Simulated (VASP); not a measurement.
OSZICAR of a VASP run on Be₂C (space group Fm-3m):

**OSZICAR**
```
       N       E                     dE             d eps       ncg     rms          rms(c)
DAV:   1     0.556324832049E+00    0.55632E+00   -0.34901E+03  1392   0.737E+02
DAV:   2    -0.182745757596E+02   -0.18831E+02   -0.17792E+02  2144   0.110E+02
DAV:   3    -0.185545069243E+02   -0.27993E+00   -0.27993E+00  1672   0.145E+01
DAV:   4    -0.185557194106E+02   -0.12125E-02   -0.12125E-02  2176   0.908E-01
DAV:   5    -0.185557197674E+02   -0.35676E-06   -0.35676E-06  1656   0.126E-02    0.534E+00
DAV:   6    -0.175247780017E+02    0.10309E+01   -0.40454E+00  1440   0.113E+01    0.219E+00
DAV:   7    -0.174669175055E+02    0.57860E-01   -0.15876E-01  2144   0.320E+00    0.127E+00
DAV:   8    -0.174575939071E+02    0.93236E-02   -0.99034E-03  1384   0.145E+00    0.150E-01
DAV:   9    -0.174576299841E+02   -0.36077E-04   -0.54996E-05  2344   0.697E-02    0.115E-01
DAV:  10    -0.174576749137E+02   -0.44930E-04   -0.14256E-04  1584   0.103E-01    0.125E-02
DAV:  11    -0.174576706433E+02    0.42703E-05   -0.36966E-05  1584   0.344E-02    0.243E-03
DAV:  12    -0.174576705899E+02    0.53456E-07   -0.92437E-07  1088   0.957E-03
   1 F= -.17457671E+02 E0= -.17457671E+02  d E =-.186418E-11
```

### Question
Which electronic solver shows in the log?

### Answer
It is blocked Davidson (ALGO = Normal, or the opening steps of other solvers). The INCAR had ALGO = Normal.

### Question
Can the final energy be trusted as converged?

### Answer
Self-consistency was reached. It stopped with EDIFF = 1E-6, NELM = 100 (PBE GGA, plane waves, VASP's PBE PAW potentials (set 64)).

The structure comes from a computed database's Be2C entry; how it stands against other phases isn't given here. The cell was not relaxed at this level.
